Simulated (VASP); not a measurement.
A convergence study with VASP on V (bcc): one setting is varied, all else stays as given below, so the limit is that of these other settings.

```xyz
1
Lattice="-1.5150 1.5150 1.5150 1.5150 -1.5150 1.5150 1.5150 1.5150 -1.5150" Properties=species:S:1:pos:R:3 pbc="T T T"
V      0.0000     0.0000     0.0000
```

Computed with PBE GGA, VASP's PBE PAW potentials (set 64) (plane waves; VASP 6.6.1). The tightest run used: 550 eV cut-off, 27×27×27 Γ-centred mesh, tetrahedra with Blöchl corrections, potentials V_sv.

Q: The settings run are 3×3×3 mesh; 4×4×4 mesh; 5×5×5 mesh; 6×6×6 mesh; 7×7×7 mesh; 8×8×8 mesh; 9×9×9 mesh; 10×10×10 mesh; 11×11×11 mesh; 12×12×12 mesh; 13×13×13 mesh; 14×14×14 mesh; 16×16×16 mesh; 17×17×17 mesh; 18×18×18 mesh; 19×19×19 mesh; 20×20×20 mesh; 21×21×21 mesh; 22×22×22 mesh; 23×23×23 mesh; 24×24×24 mesh; 25×25×25 mesh; 26×26×26 mesh; 27×27×27 mesh. From which on does the stress (every component) stay within 0.1 GPa of the tightest run?

A: From 9×9×9 mesh on: it is off by 0.05 there and by no more than 0.1 in any finer run, while 8×8×8 mesh is off by 0.50.
```csv
setting,E (eV/atom),pressure (GPa),irreducible k-points,difference judged (GPa)
3×3×3 mesh,-9.2076,-7.66,4,2.19
4×4×4 mesh,-9.0946,-7.57,8,2.11
5×5×5 mesh,-8.9646,-5.31,10,0.16
6×6×6 mesh,-9.0030,-5.09,16,0.37
7×7×7 mesh,-9.0077,-5.85,20,0.39
8×8×8 mesh,-8.9950,-5.96,29,0.50
9×9×9 mesh,-8.9880,-5.51,35,0.05
10×10×10 mesh,-8.9895,-5.39,47,0.07
11×11×11 mesh,-8.9868,-5.47,56,0.01
12×12×12 mesh,-8.9854,-5.50,72,0.04
13×13×13 mesh,-8.9859,-5.42,84,0.04
14×14×14 mesh,-8.9856,-5.47,104,0.01
16×16×16 mesh,-8.9842,-5.44,145,0.03
17×17×17 mesh,-8.9842,-5.42,165,0.04
18×18×18 mesh,-8.9843,-5.46,195,0.01
19×19×19 mesh,-8.9841,-5.46,220,0.01
20×20×20 mesh,-8.9840,-5.45,256,0.01
21×21×21 mesh,-8.9840,-5.44,286,0.02
22×22×22 mesh,-8.9840,-5.45,328,0.01
23×23×23 mesh,-8.9840,-5.45,364,0.01
24×24×24 mesh,-8.9840,-5.46,413,0.01
25×25×25 mesh,-8.9840,-5.46,455,0.01
26×26×26 mesh,-8.9840,-5.46,511,0.01
27×27×27 mesh,-8.9841,-5.46,560,0.00
```

Left out are rungs that failed or repeat a setting and relaxations that didn't move; long series are thinned to 24 rows.

The compound is V in the bcc structure. The cell was not relaxed at this level. The run is not spin-polarised, so no magnetic state was tried.
